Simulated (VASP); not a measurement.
All values below come from PBE GGA, VASP's PBE PAW potentials (set 64) (plane waves; VASP).

A VASP calculation is set up with these files.

INCAR:
```
ALGO = Normal
EDIFF = 1E-6
ENCUT = 520
GGA = PE
ISIF = 2
ISMEAR = 0
LASPH = .True.
LCHARG = .False.
LMAXMIX = 4
LREAL = .False.
LWAVE = .False.
NELM = 100
PREC = Accurate
SIGMA = 0.05
SYSTEM = AlSb
```

**KPOINTS**
```
Automatic mesh
0
Gamma
7 7 7
0 0 0
```

### POSCAR
```
AlSb
1
    0.0000000000     3.0700000000     3.0700000000
    3.0700000000     0.0000000000     3.0700000000
    3.0700000000     3.0700000000     0.0000000000
Al Sb
1 1
Direct
  0.0000000000   0.0000000000   0.0000000000
  0.2500000000   0.2500000000   0.2500000000
```

POTCAR, in this order: Al Sb_GW (PBE.64 set). Program: vasp_std.

Problem. What does the run give for the energy per atom (σ→0), pressure?

Solution. 
- energy per atom (σ→0): -4.101 eV/atom
- pressure: 2.40 GPa

### OSZICAR
```
...
DAV:   6    -0.822144868814E+01    0.64993E-01   -0.86028E-02   408   0.141E+00    0.135E+00
DAV:   7    -0.819976285254E+01    0.21686E-01   -0.81441E-02   400   0.153E+00    0.211E-01
DAV:   8    -0.820060006967E+01   -0.83722E-03   -0.47072E-03   352   0.448E-01    0.613E-02
DAV:   9    -0.820101224929E+01   -0.41218E-03   -0.70236E-04   400   0.179E-01    0.186E-02
DAV:  10    -0.820102084796E+01   -0.85987E-05   -0.39409E-05   448   0.364E-02    0.122E-02
DAV:  11    -0.820102551893E+01   -0.46710E-05   -0.15266E-05   384   0.275E-02    0.963E-04
DAV:  12    -0.820102589679E+01   -0.37786E-06   -0.18164E-07   296   0.366E-03
   1 F= -.82010259E+01 E0= -.82010259E+01  d E =-.217028E-14
```

The compound is AlSb in the zinc blende structure. The cell was not relaxed at this level. The run is one of a series of settings (ENCUT = 520, POTCAR Al Sb_GW (PBE.64 set) against the base run), some of them coarse on purpose.
